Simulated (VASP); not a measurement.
OSZICAR of a VASP run on SiC (zinc blende):

File OSZICAR:
```
       N       E                     dE             d eps       ncg     rms          rms(c)
DAV:   1     0.567998280894E+01    0.56800E+01   -0.47239E+03   928   0.992E+02
DAV:   2    -0.174394489381E+02   -0.23119E+02   -0.21714E+02  1208   0.115E+02
DAV:   3    -0.178499517516E+02   -0.41050E+00   -0.41050E+00  1104   0.188E+01
DAV:   4    -0.178510055163E+02   -0.10538E-02   -0.10538E-02  1360   0.106E+00
DAV:   5    -0.178510059461E+02   -0.42979E-06   -0.42979E-06  1080   0.170E-02    0.960E+00
DAV:   6    -0.159354955121E+02    0.19155E+01   -0.73189E+00   960   0.158E+01    0.434E+00
DAV:   7    -0.158399187382E+02    0.95577E-01   -0.44966E-01  1360   0.460E+00    0.190E+00
DAV:   8    -0.158252640275E+02    0.14655E-01   -0.20749E-02   936   0.126E+00    0.151E-01
DAV:   9    -0.158252578744E+02    0.61532E-05   -0.66170E-04  1456   0.215E-01    0.103E-01
DAV:  10    -0.158252912268E+02   -0.33352E-04   -0.68552E-05  1048   0.688E-02    0.217E-02
DAV:  11    -0.158252912990E+02   -0.72195E-07   -0.75438E-06  1304   0.181E-02
   1 F= -.13434394E+02 E0= -.13434394E+02  d E =-.134344E+02
```

Problem. Which electronic solver shows in the log?

Solution. It is blocked Davidson (ALGO = Normal, or the opening steps of other solvers). The INCAR had ALGO = Normal.

Problem. Can the final energy be trusted as converged?

Solution. The calculation finished and met its thresholds. It stopped with EDIFF = 1E-6, NELM = 100, NSW = 40 and EDIFFG = -0.02 after 1 ionic step (PBEsol GGA, plane waves, VASP's PBE PAW potentials (set 64)).

The compound is SiC in the zinc blende structure. This run relaxes it under an external pressure of 20 GPa, so F and E0 in the last line are enthalpies: they include the pV term, which the energies in the DAV lines leave out.
